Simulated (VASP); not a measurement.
# Al (relaxed from the layer:black-P structure): computed properties

Computed with PBEsol GGA, VASP's PBE PAW potentials (set 64) (plane waves; VASP).

For Al, the space group is Pmna (53) at a tight tolerance (the atoms lie almost exactly on sites of higher symmetry) and the cell is a = 4.5774 Å, b = 2.8244 Å, c = 23.5061 Å, α = β = γ = 90.00°. The band gap (over mesh and band path) comes out as none (metal, semimetal or under 0.01 eV).

```cif
data_Al4
_chemical_formula_sum 'Al4'
_space_group_name_H-M_alt 'P 1'
_space_group_IT_number 1
_cell_length_a 4.57741
_cell_length_b 2.82440
_cell_length_c 23.50607
_cell_angle_alpha 90.000
_cell_angle_beta 90.000
_cell_angle_gamma 90.000
loop_
_space_group_symop_operation_xyz
  'x, y, z'
loop_
_atom_site_label
_atom_site_type_symbol
_atom_site_fract_x
_atom_site_fract_y
_atom_site_fract_z
_atom_site_occupancy
Al1 Al 0.50010 0.00000 0.55690 1
Al2 Al 0.99990 0.50000 0.55690 1
Al3 Al 0.49990 0.00000 0.44310 1
Al4 Al 0.00010 0.50000 0.44310 1
```

The cell holds vacuum, so volume and density refer to the whole cell. The cell holds a wide vacuum, so values per volume refer to the whole cell.

The cell is a hypothetical sheet with vacuum, built from a generated structure. It has relaxed away from the black-P pattern to two flat layers of Al, with the atoms of one almost directly above those of the other.
